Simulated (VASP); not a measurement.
VASP runs on FeO (rock salt, AFM-II order) share one base input (PBE GGA, plane waves, VASP's PBE PAW potentials (set 64)) and change the settings named in each case.

### KPOINTS
```
Automatic mesh
0
Gamma
8 8 8
0 0 0
```

### POSCAR
```
FeO
1
    4.4166000000     2.2083000000     2.2083000000
    2.2083000000     4.4166000000     2.2083000000
    2.2083000000     2.2083000000     4.4166000000
Fe O
2 2
Direct
  0.0000000000   0.0000000000   0.0000000000
  0.5000000000   0.5000000000   0.5000000000
  0.2500000000   0.2500000000   0.2500000000
  0.7500000000   0.7500000000   0.7500000000
```

**INCAR**
```
# general
SYSTEM  = FeO
PREC    = Accurate
ENCUT   = 520   # plane-wave cut-off (eV)
LREAL   = .False.   # projection in real space or not
LASPH   = .True.

# electronic loop
EDIFF   = 1E-6   # SCF stop (eV)
NELM    = 100   # most electronic steps
ALGO    = Normal
LMAXMIX = 4

# smearing
ISMEAR  = 0
SIGMA   = 0.05   # width (eV)

# functional
GGA     = PE   # PBE

# spin
ISPIN   = 2   # spin-polarised
MAGMOM  = 4.0 -4.0 2*0.0

# ions
ISIF    = 2   # forces and stress, cell fixed

# output
LWAVE   = .False.
LCHARG  = .False.
LORBIT  = 10
```

POTCAR, in this order: Fe O (PBE.64 set). Program: vasp_std.

| change | E(σ→0) (eV/atom) | pressure (GPa) | −TS (eV) |
|---|---|---|---|
| base run | -7.4176 | -12.26 | -0.0070 |
| LDAU = .TRUE., LDAUJ = 0 0, LDAUL = 2 -1, LDAUTYPE = 2, LDAUU = 1.0 0 | -7.1561 | -10.88 | -0.0060 |
| LDAU = .TRUE., LDAUJ = 0 0, LDAUL = 2 -1, LDAUTYPE = 2, LDAUU = 2.0 0 | -6.9160 | -9.90 | -0.0055 |
| LDAU = .TRUE., LDAUJ = 0 0, LDAUL = 2 -1, LDAUTYPE = 2, LDAUU = 3.0 0 | -6.6921 | -9.15 | -0.0052 |
| LDAU = .TRUE., LDAUJ = 0 0, LDAUL = 2 -1, LDAUTYPE = 2, LDAUU = 4.0 0 | -6.4822 | -8.61 | -0.0050 |
| LDAU = .TRUE., LDAUJ = 0 0, LDAUL = 2 -1, LDAUTYPE = 2, LDAUU = 5.0 0 | -6.2850 | -8.25 | -0.0049 |
| LDAU = .TRUE., LDAUJ = 0 0, LDAUL = 2 -1, LDAUTYPE = 2, LDAUU = 6.0 0 | -6.0997 | -8.15 | -0.0047 |
| LDAU = .TRUE., LDAUJ = 0 0, LDAUL = 2 -1, LDAUTYPE = 2, LDAUU = 8.0 0 | -5.7649 | -8.82 | -0.0044 |
| LDAU = .TRUE., LDAUJ = 0 0, LDAUL = 2 -1, LDAUTYPE = 2, LDAUU = 5.0 0, LMAXMIX = 2 | -6.2850 | -8.26 | -0.0049 |
 Energies of different potentials or functionals have different zeros.

Left out are runs that ran out of time, are held back, or changed the cell or the kind of run, fixed moments of cells without a moment, rows past the twelfth, gaps on odd meshes, pressures of charged cells and columns that move by less than the noise.

The compound is FeO in the rock salt, AFM-II order structure. The cell was not relaxed at this level. The spin order is the one that the start imposed; others were not tried in this run. The electronic entropy term −TS stays finite at every U, so all these runs ended in a metallic state. With a U of several eV, FeO also has an insulating state of lower energy, in which the minority-spin d electron fills a single orbital. Reaching it can take other starting occupations or lower symmetry, so the +U energies and pressures here are those of the metallic state, not of the ground state.
